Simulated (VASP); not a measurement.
Computed with PBE GGA, VASP's PBE PAW potentials (set 64) (plane waves; VASP).

A VASP calculation is set up with these files.

INCAR:
```
! general
SYSTEM   =  Al35GeN35
PREC     =  Normal
ENCUT    =  400
LREAL    =  Auto
LASPH    =  .TRUE.
ISYM     =  0
NELECT   =  285.0

! electronic loop
EDIFF    =  1E-5
NELM     =  100
NELMIN   =  4
ALGO     =  Fast
LMAXMIX  =  4

! smearing
ISMEAR   =  0
SIGMA    =  0.05

! functional
GGA      =  PE

! spin
ISPIN    =  2
MAGMOM   =  71*0.0423
NUPDOWN  =  3

! ions
IBRION   =  2
NSW      =  70
ISIF     =  2
EDIFFG   =  -0.03

! output
LWAVE    =  .TRUE.
LCHARG   =  .FALSE.
LORBIT   =  10
```

**POSCAR**
```
Al35GeN35
1.0
  4.6932676572  -8.1289780179   0.0000000000
  4.6932676572   8.1289780179   0.0000000000
  0.0000000000   0.0000000000  10.0192026156
Al N Ge
35 35 1
direct
  0.2222220000   0.1111110000   0.2500000000
  0.1111110000   0.2222220000   0.0000000000
  0.2222220000   0.1111110000   0.7500000000
  0.1127410000   0.2249590000   0.4954810000
  0.2186180000   0.4470210000   0.2466110000
  0.1111110000   0.5555560000   0.0000000000
  0.2229840000   0.4395760000   0.7473750000
  0.1112370000   0.5591770000   0.5019600000
  0.2222220000   0.7777780000   0.2500000000
  0.1111110000   0.8888890000   0.0000000000
  0.2222220000   0.7777780000   0.7500000000
  0.1111110000   0.8888890000   0.5000000000
  0.5555560000   0.1111110000   0.2500000000
  0.4444440000   0.2222220000   0.0000000000
  0.5555560000   0.1111110000   0.7500000000
  0.4444440000   0.2222220000   0.5000000000
  0.5555560000   0.4444440000   0.2500000000
  0.4444440000   0.5555560000   0.0000000000
  0.5555560000   0.4444440000   0.7500000000
  0.5555560000   0.7777780000   0.2500000000
  0.4444440000   0.8888890000   0.0000000000
  0.5555560000   0.7777780000   0.7500000000
  0.4444440000   0.8888890000   0.5000000000
  0.8888890000   0.1111110000   0.2500000000
  0.7777780000   0.2222220000   0.0000000000
  0.8888890000   0.1111110000   0.7500000000
  0.7777780000   0.2222220000   0.5000000000
  0.8888890000   0.4444440000   0.2500000000
  0.7777780000   0.5555560000   0.0000000000
  0.8888890000   0.4444440000   0.7500000000
  0.7777780000   0.5555560000   0.5000000000
  0.8888890000   0.7777780000   0.2500000000
  0.7777780000   0.8888890000   0.0000000000
  0.8888890000   0.7777780000   0.7500000000
  0.7777780000   0.8888890000   0.5000000000
  0.2152950000   0.1094870000   0.4420950000
  0.1146720000   0.2207310000   0.1894460000
  0.2222220000   0.1111110000   0.9410000000
  0.1042570000   0.2203500000   0.6906080000
  0.1059130000   0.5507890000   0.1876520000
  0.2222220000   0.4444440000   0.9410000000
  0.1091800000   0.5531680000   0.6958670000
  0.2255860000   0.7806110000   0.4360490000
  0.1111110000   0.8888890000   0.1910000000
  0.2222220000   0.7777780000   0.9410000000
  0.1111110000   0.8888890000   0.6910000000
  0.5555560000   0.1111110000   0.4410000000
  0.4444440000   0.2222220000   0.1910000000
  0.5555560000   0.1111110000   0.9410000000
  0.4444440000   0.2222220000   0.6910000000
  0.5585230000   0.4448180000   0.4398790000
  0.4422270000   0.5497840000   0.1935610000
  0.5555560000   0.4444440000   0.9410000000
  0.4475080000   0.5547260000   0.6898080000
  0.5601990000   0.7826220000   0.4434220000
  0.4444440000   0.8888890000   0.1910000000
  0.5555560000   0.7777780000   0.9410000000
  0.4444440000   0.8888890000   0.6910000000
  0.8888890000   0.1111110000   0.4410000000
  0.7777780000   0.2222220000   0.1910000000
  0.8888890000   0.1111110000   0.9410000000
  0.7777780000   0.2222220000   0.6910000000
  0.8888890000   0.4444440000   0.4410000000
  0.7777780000   0.5555560000   0.1910000000
  0.8888890000   0.4444440000   0.9410000000
  0.7777780000   0.5555560000   0.6910000000
  0.8888890000   0.7777780000   0.4410000000
  0.7777780000   0.8888890000   0.1910000000
  0.8888890000   0.7777780000   0.9410000000
  0.7777780000   0.8888890000   0.6910000000
  0.4423990000   0.5489030000   0.4990630000
```

**KPOINTS**
```
Automatic mesh
0
Gamma
1 1 1
0 0 0
```

POTCAR, in this order: Al N Ge (PBE.64 set). Program: vasp_gam.

Output

### OSZICAR
```
...
RMM:   4    -0.507541996659E+03    0.50146E-03   -0.50429E-03   721   0.144E-01    0.793E-02
RMM:   5    -0.507542066192E+03   -0.69533E-04   -0.85487E-04   753   0.607E-02    0.430E-02
RMM:   6    -0.507542070554E+03   -0.43618E-05   -0.21119E-04   745   0.276E-02    0.248E-02
RMM:   7    -0.507542075849E+03   -0.52954E-05   -0.45045E-05   534   0.137E-02
   8 F= -.50754208E+03 E0= -.50754208E+03  d E =-.436230E-01  mag=     3.0000
       N       E                     dE             d eps       ncg     rms          rms(c)
DAV:   1    -0.507542764535E+03   -0.69398E-03   -0.10804E-01   832   0.842E-01    0.673E-02
RMM:   2    -0.507542867828E+03   -0.10329E-03   -0.24315E-03   720   0.112E-01    0.379E-02
RMM:   3    -0.507542852775E+03    0.15053E-04   -0.32249E-04   727   0.398E-02    0.248E-02
RMM:   4    -0.507542843649E+03    0.91258E-05   -0.10588E-04   715   0.211E-02    0.125E-02
RMM:   5    -0.507542845324E+03   -0.16744E-05   -0.18277E-05   453   0.920E-03
   9 F= -.50754285E+03 E0= -.50754285E+03  d E =-.443925E-01  mag=     3.0000
       N       E                     dE             d eps       ncg     rms          rms(c)
DAV:   1    -0.507560632875E+03   -0.17789E-01   -0.32750E+00   736   0.460E+00    0.332E-01
RMM:   2    -0.507563974415E+03   -0.33415E-02   -0.61117E-02   720   0.552E-01    0.172E-01
RMM:   3    -0.507563709029E+03    0.26539E-03   -0.73583E-03   724   0.193E-01    0.107E-01
RMM:   4    -0.507563533417E+03    0.17561E-03   -0.20490E-03   722   0.942E-02    0.551E-02
RMM:   5    -0.507563563977E+03   -0.30560E-04   -0.37952E-04   764   0.403E-02    0.284E-02
RMM:   6    -0.507563567712E+03   -0.37346E-05   -0.67168E-05   625   0.171E-02
  10 F= -.50756357E+03 E0= -.50756357E+03  d E =-.207224E-01  mag=     3.0000
       N       E                     dE             d eps       ncg     rms          rms(c)
DAV:   1    -0.507564634023E+03   -0.10700E-02   -0.35348E-01   824   0.151E+00    0.109E-01
RMM:   2    -0.507564994038E+03   -0.36001E-03   -0.66080E-03   720   0.182E-01    0.570E-02
RMM:   3    -0.507564965737E+03    0.28300E-04   -0.81147E-04   724   0.642E-02    0.355E-02
RMM:   4    -0.507564949226E+03    0.16511E-04   -0.22637E-04   723   0.313E-02    0.190E-02
RMM:   5    -0.507564952185E+03   -0.29586E-05   -0.40531E-05   522   0.134E-02
  11 F= -.50756495E+03 E0= -.50756495E+03  d E =-.221069E-01  mag=     3.0000
       N       E                     dE             d eps       ncg     rms          rms(c)
DAV:   1    -0.507574406257E+03   -0.94570E-02   -0.25178E+00   728   0.404E+00    0.284E-01
RMM:   2    -0.507577440589E+03   -0.30343E-02   -0.46160E-02   720   0.482E-01    0.148E-01
RMM:   3    -0.507577375680E+03    0.64909E-04   -0.56869E-03   727   0.168E-01    0.974E-02
RMM:   4    -0.507577204412E+03    0.17127E-03   -0.16484E-03   721   0.848E-02    0.491E-02
RMM:   5    -0.507577235463E+03   -0.31051E-04   -0.34846E-04   758   0.370E-02    0.269E-02
RMM:   6    -0.507577236888E+03   -0.14252E-05   -0.68289E-05   619   0.161E-02
  12 F= -.50757724E+03 E0= -.50757724E+03  d E =-.122847E-01  mag=     3.0000
       N       E                     dE             d eps       ncg     rms          rms(c)
DAV:   1    -0.507577715579E+03   -0.48012E-03   -0.22594E-01   784   0.121E+00    0.847E-02
RMM:   2    -0.507577991961E+03   -0.27638E-03   -0.41530E-03   720   0.145E-01    0.454E-02
RMM:   3    -0.507577984401E+03    0.75595E-05   -0.51775E-04   727   0.510E-02    0.297E-02
RMM:   4    -0.507577970508E+03    0.13894E-04   -0.15443E-04   713   0.259E-02    0.156E-02
RMM:   5    -0.507577973049E+03   -0.25416E-05   -0.30305E-05   485   0.111E-02
  13 F= -.50757797E+03 E0= -.50757797E+03  d E =-.130209E-01  mag=     3.0000
       N       E                     dE             d eps       ncg     rms          rms(c)
DAV:   1    -0.507582301050E+03   -0.43305E-02   -0.18360E+00   720   0.342E+00    0.234E-01
RMM:   2    -0.507584323013E+03   -0.20220E-02   -0.32010E-02   720   0.397E-01    0.122E-01
RMM:   3    -0.507584234956E+03    0.88057E-04   -0.37331E-03   724   0.138E-01    0.785E-02
RMM:   4    -0.507584127205E+03    0.10775E-03   -0.10577E-03   722   0.675E-02    0.428E-02
RMM:   5    -0.507584147864E+03   -0.20659E-04   -0.22663E-04   764   0.297E-02    0.212E-02
RMM:   6    -0.507584149477E+03   -0.16131E-05   -0.35184E-05   511   0.123E-02
  14 F= -.50758415E+03 E0= -.50758415E+03  d E =-.617643E-02  mag=     3.0000
       N       E                     dE             d eps       ncg     rms          rms(c)
DAV:   1    -0.507584274912E+03   -0.12705E-03   -0.82813E-02   808   0.726E-01    0.499E-02
RMM:   2    -0.507584365938E+03   -0.91026E-04   -0.14516E-03   720   0.848E-02    0.263E-02
RMM:   3    -0.507584361574E+03    0.43642E-05   -0.17444E-04   724   0.299E-02    0.169E-02
RMM:   4    -0.507584357476E+03    0.40986E-05   -0.50302E-05   580   0.146E-02
  15 F= -.50758436E+03 E0= -.50758436E+03  d E =-.638443E-02  mag=     3.0000
       N       E                     dE             d eps       ncg     rms          rms(c)
DAV:   1    -0.507585652249E+03   -0.12907E-02   -0.82685E-01   728   0.229E+00    0.157E-01
RMM:   2    -0.507586688352E+03   -0.10361E-02   -0.14715E-02   720   0.271E-01    0.841E-02
RMM:   3    -0.507586664801E+03    0.23551E-04   -0.16896E-03   726   0.938E-02    0.562E-02
RMM:   4    -0.507586599725E+03    0.65076E-04   -0.51845E-04   721   0.482E-02    0.276E-02
RMM:   5    -0.507586610795E+03   -0.11070E-04   -0.10282E-04   699   0.209E-02    0.144E-02
RMM:   6    -0.507586611327E+03   -0.53130E-06   -0.18848E-05   455   0.872E-03
  16 F= -.50758661E+03 E0= -.50758661E+03  d E =-.225385E-02  mag=     3.0000
       N       E                     dE             d eps       ncg     rms          rms(c)
DAV:   1    -0.507586613597E+03   -0.28014E-05   -0.14107E-03   848   0.946E-02    0.779E-03
RMM:   2    -0.507586614947E+03   -0.13508E-05   -0.25275E-05   472   0.111E-02    0.374E-03
RMM:   3    -0.507586614931E+03    0.16740E-07   -0.26687E-06   403   0.376E-03    0.254E-03
RMM:   4    -0.507586614767E+03    0.16373E-06   -0.25480E-07   177   0.164E-03
  17 F= -.50758661E+03 E0= -.50758661E+03  d E =-.225729E-02  mag=     3.0000
       N       E                     dE             d eps       ncg     rms          rms(c)
DAV:   1    -0.507587202523E+03   -0.58759E-03   -0.40195E-01   736   0.162E+00    0.108E-01
RMM:   2    -0.507587687149E+03   -0.48463E-03   -0.70474E-03   720   0.189E-01    0.577E-02
RMM:   3    -0.507587669556E+03    0.17592E-04   -0.81478E-04   724   0.652E-02    0.378E-02
RMM:   4    -0.507587640490E+03    0.29066E-04   -0.25895E-04   720   0.336E-02    0.183E-02
RMM:   5    -0.507587645926E+03   -0.54359E-05   -0.50358E-05   540   0.142E-02
  18 F= -.50758765E+03 E0= -.50758765E+03  d E =-.103116E-02  mag=     3.0000
       N       E                     dE             d eps       ncg     rms          rms(c)
DAV:   1    -0.507587646368E+03   -0.58780E-05   -0.29741E-05   648   0.140E-02    0.596E-03
RMM:   2    -0.507587646696E+03   -0.32759E-06   -0.27696E-06   416   0.458E-03    0.401E-03
RMM:   3    -0.507587646695E+03    0.77853E-09   -0.18708E-07   181   0.172E-03    0.232E-03
RMM:   4    -0.507587646747E+03   -0.52110E-07   -0.50015E-07   262   0.189E-03
  19 F= -.50758765E+03 E0= -.50758765E+03  d E =-.103198E-02  mag=     3.0000
       N       E                     dE             d eps       ncg     rms          rms(c)
DAV:   1    -0.507587948018E+03   -0.30132E-03   -0.19850E-01   732   0.114E+00    0.732E-02
RMM:   2    -0.507588181663E+03   -0.23365E-03   -0.32254E-03   720   0.128E-01    0.375E-02
RMM:   3    -0.507588174591E+03    0.70718E-05   -0.36336E-04   724   0.441E-02    0.243E-02
RMM:   4    -0.507588160992E+03    0.13599E-04   -0.10856E-04   705   0.222E-02    0.117E-02
RMM:   5    -0.507588163138E+03   -0.21458E-05   -0.19253E-05   463   0.929E-03
  20 F= -.50758816E+03 E0= -.50758816E+03  d E =-.516391E-03  mag=     3.0000
```

**OUTCAR**
```
------------------------ aborting loop because EDIFF is reached ----------------------------------------
  FORCE on cell =-STRESS in cart. coord.  units (eV):
  Direction    XX          YY          ZZ          XY          YZ          ZX
  --------------------------------------------------------------------------------------
  Total        2.8247020      3.8844602     -2.7785202      0.7417491      1.1130183     -1.9283265
  in kB        5.9198239      8.1407952     -5.8230391      1.5545089      2.3325902     -4.0412595
  external PRESSURE =       2.7458600 kB  Pullay stress =       0.0000000 kB
  volume of cell :      764.49
      direct lattice vectors                 reciprocal lattice vectors
     4.693267657 -8.128978018  0.000000000     0.106535582 -0.061508347  0.000000000
     4.693267657  8.128978018  0.000000000     0.106535582  0.061508347  0.000000000
     0.000000000  0.000000000 10.019202616     0.000000000  0.000000000  0.099808342
  FREE ENERGIE OF THE ION-ELECTRON SYSTEM (eV)
  ---------------------------------------------------
  free  energy   TOTEN  =      -507.5881631379 eV

  energy  without entropy=     -507.5881631379  energy(sigma->0) =     -507.58816314

 total charge

# of ion       s       p       d       tot
------------------------------------------
    1        0.361   0.433   0.000   0.795
    2        0.362   0.436   0.000   0.799
    3        0.363   0.439   0.000   0.803
    4        0.371   0.403   0.000   0.774
    5        0.372   0.406   0.000   0.778
    6        0.362   0.436   0.000   0.799
    7        0.359   0.435   0.000   0.794
    8        0.371   0.403   0.000   0.774
    9        0.361   0.434   0.000   0.795
   10        0.363   0.437   0.000   0.799
   11        0.363   0.439   0.000   0.803
   12        0.366   0.441   0.000   0.807
   13        0.362   0.434   0.000   0.796
   14        0.363   0.438   0.000   0.801
   15        0.362   0.436   0.000   0.798
   16        0.363   0.436   0.000   0.799
   17        0.362   0.435   0.000   0.797
   18        0.361   0.435   0.000   0.796
   19        0.363   0.441   0.000   0.805
   20        0.362   0.435   0.000   0.797
   21        0.363   0.438   0.000   0.801
   22        0.363   0.441   0.000   0.805
   23        0.363   0.436   0.000   0.799
   24        0.361   0.432   0.000   0.793
   25        0.362   0.436   0.000   0.798
   26        0.364   0.440   0.000   0.804
   27        0.360   0.429   0.000   0.789
   28        0.361   0.432   0.000   0.793
   29        0.363   0.438   0.000   0.801
   30        0.364   0.440   0.000   0.804
   31        0.366   0.438   0.000   0.805
   32        0.362   0.436   0.000   0.798
   33        0.363   0.438   0.000   0.801
   34        0.362   0.436   0.000   0.799
   35        0.366   0.438   0.000   0.805
   36        1.233   2.584   0.000   3.817
   37        1.233   2.585   0.000   3.818
   38        1.230   2.596   0.000   3.826
   39        1.235   2.590   0.000   3.825
   40        1.233   2.584   0.000   3.818
   41        1.230   2.596   0.000   3.825
   42        1.235   2.590   0.000   3.825
   43        1.233   2.584   0.000   3.817
   44        1.229   2.595   0.000   3.823
   45        1.230   2.596   0.000   3.826
   46        1.229   2.596   0.000   3.826
   47        1.229   2.592   0.000   3.821
   48        1.229   2.594   0.000   3.823
   49        1.229   2.595   0.000   3.824
   50        1.228   2.594   0.000   3.823
   51        1.244   2.539   0.000   3.782
   52        1.234   2.584   0.000   3.818
   53        1.230   2.596   0.000   3.826
   54        1.246   2.544   0.000   3.790
   55        1.244   2.538   0.000   3.782
   56        1.229   2.594   0.000   3.823
   57        1.230   2.596   0.000   3.826
   58        1.228   2.594   0.000   3.823
   59        1.232   2.579   0.000   3.811
   60        1.228   2.590   0.000   3.818
   61        1.230   2.597   0.000   3.827
   62        1.229   2.594   0.000   3.823
   63        1.232   2.579   0.000   3.811
   64        1.229   2.595   0.000   3.823
   65        1.230   2.597   0.000   3.827
   66        1.229   2.598   0.000   3.827
   67        1.229   2.600   0.000   3.830
   68        1.229   2.595   0.000   3.823
   69        1.229   2.594   0.000   3.822
   70        1.229   2.598   0.000   3.827
   71        1.182   1.001   0.125   2.309
--------------------------------------------------
tot         57.003 106.758   0.125 163.886

 magnetization (x)

# of ion       s       p       d       tot
------------------------------------------
    1       -0.000  -0.000   0.000  -0.001
    2        0.001   0.003   0.000   0.004
    3        0.001   0.001   0.000   0.002
    4        0.025   0.056   0.000   0.081
    5        0.030   0.052   0.000   0.082
    6        0.001   0.003   0.000   0.004
    7       -0.001  -0.000   0.000  -0.001
    8        0.025   0.056   0.000   0.081
    9       -0.000  -0.000   0.000  -0.001
   10        0.000   0.000   0.000   0.000
...
```
(Selected blocks of OUTCAR.)

File CONTCAR:
```
Al35GeN35
   1.00000000000000
     4.6932676571999998   -8.1289780178999997    0.0000000000000000
     4.6932676571999998    8.1289780178999997    0.0000000000000000
     0.0000000000000000    0.0000000000000000   10.0192026155999994
  Al              N               Ge
    35    35     1
Direct
     0.2227650310869114    0.1117738887592440    0.2500352868688314
     0.1109930950357200    0.2220251755854083    0.9979005434538376
     0.2224149056308611    0.1103965686496874    0.7504999308668657
     0.1160199151476580    0.2271905809839856    0.5029239175290532
     0.2269329141430635    0.4465889444502845    0.2460382663409464
     0.1109885694117571    0.5554255480787075    0.9979437003628699
     0.2203720067836929    0.4434372959289742    0.7482511107261902
     0.1160482937101888    0.5552419015404578    0.5028811214774155
     0.2227643366595105    0.7774396934449312    0.2500281438094841
     0.1112207611088664    0.8888121308700292    0.0005611767266741
     0.2223922823167108    0.7784431416479337    0.7504361705524962
     0.1102593894835005    0.8883833494517935    0.5001309624026211
     0.5557180101899190    0.1110853187388135    0.2516073861828731
     0.4449714347463786    0.2219049049620506    0.9998670143030055
     0.5554597546469728    0.1109204224276628    0.7487722964609052
     0.4444417758919416    0.2232374531933730    0.4988906136320754
     0.5566077940378054    0.4448459429991226    0.2491257439647955
     0.4459141437860933    0.5561151340327419    0.9939425477072987
     0.5556362137374166    0.4441276607994120    0.7486876018305664
     0.5565268903017160    0.7781028877344245    0.2490864749711386
     0.4449478812318169    0.8894586907951031    0.9998667350704917
     0.5556110446861231    0.7779638283089267    0.7487512048418414
     0.4444576046649813    0.8876755623628887    0.4989087395386713
     0.8910580170377900    0.1121374571950397    0.2511767129817676
     0.7772650711737134    0.2218426706962063    0.0010412091699215
     0.8872604792597133    0.1095873982331794    0.7506101795490950
     0.7799528249968439    0.2231631316279394    0.4994755950091110
     0.8911105473985074    0.4453414570259364    0.2511104043511983
     0.7780001835237064    0.5552808223971787    0.0002118965278092
     0.8872588146554836    0.4440995659209694    0.7506249161274542
     0.7779094144978282    0.5563282297724829    0.4998595515484324
     0.8894233358894550    0.7779278659077685    0.2501219099708832
     0.7779947425383110    0.8890554146647285    0.0002634300047496
     0.8886854108990054    0.7775885812527950    0.7500698331586501
     0.7778356876118195    0.8879504771662571    0.4998669693995142
     0.2210845923559749    0.1084094769235885    0.4407597338848105
     0.1117856557313909    0.2219659217916195    0.1887803827854150
     0.2226808086771694    0.1104820951914409    0.9415878951414998
     0.1084284123284154    0.2181061164795566    0.6961048955846592
     0.1118661965099374    0.5563026495871859    0.1888454014323066
     0.2210713315464632    0.4437625034202193    0.9409604126230113
     0.1084070904383022    0.5567519567567297    0.6960345443751309
     0.2211017349426929    0.7791043686839647    0.4407943732751164
     0.1115236920046508    0.8889516883334638    0.1912532405093017
     0.2226885619754686    0.7786146574071262    0.9415271519981887
     0.1109139713432015    0.8887145007098470    0.6916804841243706
     0.5562514258061725    0.1113377425032564    0.4424059342468843
     0.4445931261642220    0.2214119912475198    0.1903101612911023
     0.5559636697120688    0.1111641049913535    0.9405720736168131
     0.4440588728643031    0.2215766769962325    0.6910068542098756
     0.5626496983054369    0.4395999146147329    0.4367327068730452
     0.4494267181858769    0.5578988439085193    0.1839889013015722
     0.5570082591968314    0.4430239248539828    0.9406055983568343
     0.4448063762083037    0.5555955234296682    0.7029403944621523
     0.5625742879743779    0.7894024145571130    0.4366764666640711
     0.4445722664997317    0.8896409924159966    0.1902923326835214
     0.5570131295859693    0.7803384824542752    0.9406758473208998
     0.4440812498574025    0.8889467049828673    0.6910212036526674
     0.8920750813259832    0.1116807203436262    0.4423611590447821
     0.7784038231882230    0.2224005595575478    0.1925487464222912
     0.8877819121518415    0.1108012457818022    0.9418354303639507
     0.7777794877475434    0.2220984261735177    0.6913708669095386
     0.8920798170321055    0.4467719353169258    0.4422943992020443
     0.7801215793933067    0.5562873806260398    0.1905531803861713
     0.8878149385464538    0.4433466680922457    0.9418475970213244
     0.7778098574886168    0.5559019590172302    0.6913991838101099
     0.8893981356618368    0.7779031683563764    0.4413171543074073
     0.7800728621031305    0.8901986490935947    0.1905757185093813
     0.8891261966218783    0.7777697172841636    0.9412662052293856
     0.7777579540667438    0.8883456396510560    0.6914168272420551
     0.3871276485361738    0.5267685808591821    0.4899642437188197
```

At this cut-off the stress carries a Pulay error, which pulls relaxed volumes low. The cell is charged, with a uniform compensating background. The supercell is sampled at Γ alone, which is coarse: total energies, pressure and levels can be off, energies of defects by several tenths of an eV.

The cell is a supercell with a defect, built from AlN (wurtzite): Ge_Al-vac_N, charge -1. Its total moment is held at 3 μB (NUPDOWN), a high-spin state that need not be the ground state: compare with a run at 1 μB.
